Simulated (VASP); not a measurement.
Consider the following.

```xyz
2
Lattice="0.0000 2.6024 2.6024 2.6024 0.0000 2.6024 2.6024 2.6024 0.0000" Properties=species:S:1:pos:R:3 pbc="T T T"
Sr     0.0000     0.0000     0.0000
O      2.6024     2.6024     2.6024
```

These are PBE GGA with spin-orbit coupling, VASP's PBE PAW potentials (set 64) (plane waves; VASP) values and carry that method's errors. Run with 520 eV cut-off, 8×8×8 Γ-centred mesh, Gaussian smearing of 0.050 eV, potentials Sr_sv O.

The job: SrO (rock salt), 2 atoms, PBE+SOC, static run, 520 eV, 8×8×8 Γ-centred mesh, then bands along six high-symmetry lines (8 k-points each) in the same run. Roughly how much core time does it take on a busy server core?

About 2 core-minutes (one run on a shared machine, a rough figure). The self-consistent part had 29 irreducible k-points, 24 bands, up to 1920 plane-wave coefficients per band (both spinor components together) and 15 electronic steps; the band lines come on top.

The compound is SrO in the rock salt structure. It was relaxed first.
